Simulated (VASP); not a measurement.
These are PBE GGA, VASP's PBE PAW potentials (set 64) (plane waves; VASP) values and carry that method's errors.

Input for VASP

**KPOINTS**
```
Automatic mesh
0
Gamma
10 7 1
0 0 0
```

### INCAR
```
SYSTEM = Rh(110) slab
PREC = Normal; ENCUT = 400; LREAL = F
LASPH = T
EDIFF = 1E-6; NELM = 100; NELMIN = 4
ALGO = Normal; LMAXMIX = 4
ISMEAR = 1; SIGMA = 0.1
GGA = PE
LWAVE = F; LCHARG = F; LORBIT = 11
LVHAR = T
DIPOL = 0.5 0.5 0.5
LDIPOL = T; IDIPOL = 3
```

File POSCAR:
```
Rh(110) slab
1
    2.7080520107     0.0000000000     0.0000000000
    0.0000000000     3.8297635512     0.0000000000
    0.0000000000     0.0000000000    25.9496947372
Rh
8
Direct
  0.0000000000   0.0000000000   0.3221594065
  0.5000000000   0.5000000000   0.3685228222
  0.0000000000   0.0000000000   0.4222958755
  0.5000000000   0.5000000000   0.4748305310
  0.0000000000   0.0000000000   0.5251694690
  0.5000000000   0.5000000000   0.5777041245
  0.0000000000   0.0000000000   0.6314771778
  0.5000000000   0.5000000000   0.6778405935
```

POTCAR, in this order: Rh_pv (PBE.64 set). Program: vasp_std. Read from the step before: WAVECAR.

The run wrote:

### OUTCAR
```
 ion  position               nearest neighbor table
   1  0.000  0.000  0.322-   3 2.60   2 2.64   2 2.64   2 2.64   2 2.64
   2  0.500  0.500  0.369-   1 2.64   1 2.64   1 2.64   1 2.64   3 2.73   3 2.73   3 2.73   3 2.73
                             4 2.76
   3  0.000  0.000  0.422-   1 2.60   5 2.67   4 2.71   4 2.71   4 2.71   4 2.71   2 2.73   2 2.73
                             2 2.73   2 2.73
   4  0.500  0.500  0.475-   6 2.67   5 2.68   5 2.68   5 2.68   5 2.68   3 2.71   3 2.71   3 2.71
                             3 2.71   2 2.76
   5  0.000  0.000  0.525-   3 2.67   4 2.68   4 2.68   4 2.68   4 2.68   6 2.71   6 2.71   6 2.71
                             6 2.71   7 2.76
   6  0.500  0.500  0.578-   8 2.60   4 2.67   5 2.71   5 2.71   5 2.71   5 2.71   7 2.73   7 2.73
                             7 2.73   7 2.73
   7  0.000  0.000  0.631-   8 2.64   8 2.64   8 2.64   8 2.64   6 2.73   6 2.73   6 2.73   6 2.73
                             5 2.76
   8  0.500  0.500  0.678-   6 2.60   7 2.64   7 2.64   7 2.64   7 2.64
  LATTYP: Found a simple orthorhombic cell.
 ALAT       =     2.7080520107
 B/A-ratio  =     1.4142134405
 C/A-ratio  =     9.5824211037
 Subroutine PRICEL returns:
 Original cell was already a primitive cell.
 Subroutine GETGRP returns: Found  8 space group operations
The static configuration has the point symmetry C_2v.
 The point group associated with its full space group is D_2h.
The dynamic configuration has the point symmetry C_2v.
 Subroutine INISYM returns: Found  8 space group operations
 Subroutine IBZKPT returns following result:
 Found     24 irreducible k-points:

 Following reciprocal coordinates:
            Coordinates               Weight
  0.000000  0.000000  0.000000      1.000000
  0.100000  0.000000  0.000000      2.000000
  0.200000  0.000000  0.000000      2.000000
  0.300000  0.000000  0.000000      2.000000
  0.400000  0.000000  0.000000      2.000000
  0.500000  0.000000  0.000000      1.000000
  0.000000  0.142857  0.000000      2.000000
  0.100000  0.142857  0.000000      4.000000
  0.200000  0.142857  0.000000      4.000000
...
```

### OSZICAR
```
       N       E                     dE             d eps       ncg     rms          rms(c)
DAV:   1    -0.550028932099E+02   -0.55003E+02   -0.75693E-04  3960   0.174E-01    0.206E-01
DAV:   2    -0.550318459473E+02   -0.28953E-01   -0.71838E-02  4008   0.178E+00    0.200E+00
DAV:   3    -0.550024130569E+02    0.29433E-01   -0.61143E-02  4096   0.153E+00    0.524E-02
DAV:   4    -0.550025220939E+02   -0.10904E-03   -0.64979E-04  3584   0.143E-01    0.296E-02
DAV:   5    -0.550025233658E+02   -0.12719E-05   -0.43315E-05  3856   0.638E-02    0.854E-03
DAV:   6    -0.550025241021E+02   -0.73629E-06   -0.24326E-06  2560   0.119E-02
   1 F= -.55002524E+02 E0= -.55002475E+02  d E =-.148520E-03
```

File OUTCAR:
```
------------------------ aborting loop because EDIFF is reached ----------------------------------------
  FORCE on cell =-STRESS in cart. coord.  units (eV):
  Direction    XX          YY          ZZ          XY          YZ          ZX
  --------------------------------------------------------------------------------------
  Total       -4.3946647     -2.2468820     -0.8366525      0.0000000      0.0000000      0.0000000
  in kB      -26.1622513    -13.3761041     -4.9807471      0.0000000      0.0000000      0.0000000
  external PRESSURE =     -14.8397008 kB  Pullay stress =       0.0000000 kB
  volume of cell :      269.13
      direct lattice vectors                 reciprocal lattice vectors
     2.708052011  0.000000000  0.000000000     0.369269126  0.000000000  0.000000000
     0.000000000  3.829763551  0.000000000     0.000000000  0.261112726  0.000000000
     0.000000000  0.000000000 25.949694737     0.000000000  0.000000000  0.038536099
 POSITION                                       TOTAL-FORCE (eV/Angst)
 -----------------------------------------------------------------------------------
      0.00000      0.00000      8.35994         0.000000      0.000000     -0.019665
      1.35403      1.91488      9.56305         0.000000      0.000000      0.011815
      0.00000      0.00000     10.95845         0.000000      0.000000     -0.004129
      1.35403      1.91488     12.32171         0.000000      0.000000      0.014482
      0.00000      0.00000     13.62799         0.000000      0.000000     -0.014482
      1.35403      1.91488     14.99125         0.000000      0.000000      0.004129
      0.00000      0.00000     16.38664         0.000000      0.000000     -0.011815
      1.35403      1.91488     17.58976         0.000000      0.000000      0.019665
 -----------------------------------------------------------------------------------
    total drift:                                0.000000     -0.000000      0.000000
  FREE ENERGIE OF THE ION-ELECTRON SYSTEM (eV)
  ---------------------------------------------------
  free  energy   TOTEN  =       -55.0025241021 eV

  energy  without entropy=      -55.0023755820  energy(sigma->0) =      -55.00247460

 total charge

# of ion       s       p       d       tot
------------------------------------------
    1        0.380   6.173   7.136  13.689
    2        0.407   6.274   7.050  13.732
    3        0.404   6.288   7.065  13.757
    4        0.407   6.290   7.062  13.759
    5        0.407   6.290   7.062  13.759
    6        0.404   6.288   7.065  13.757
    7        0.407   6.274   7.050  13.732
    8        0.380   6.173   7.136  13.689
--------------------------------------------------
tot          3.197  50.050  56.627 109.874
```
(Selected blocks of OUTCAR.)

The cell is a thin slab with vacuum, built from Rh (fcc): (110) face.
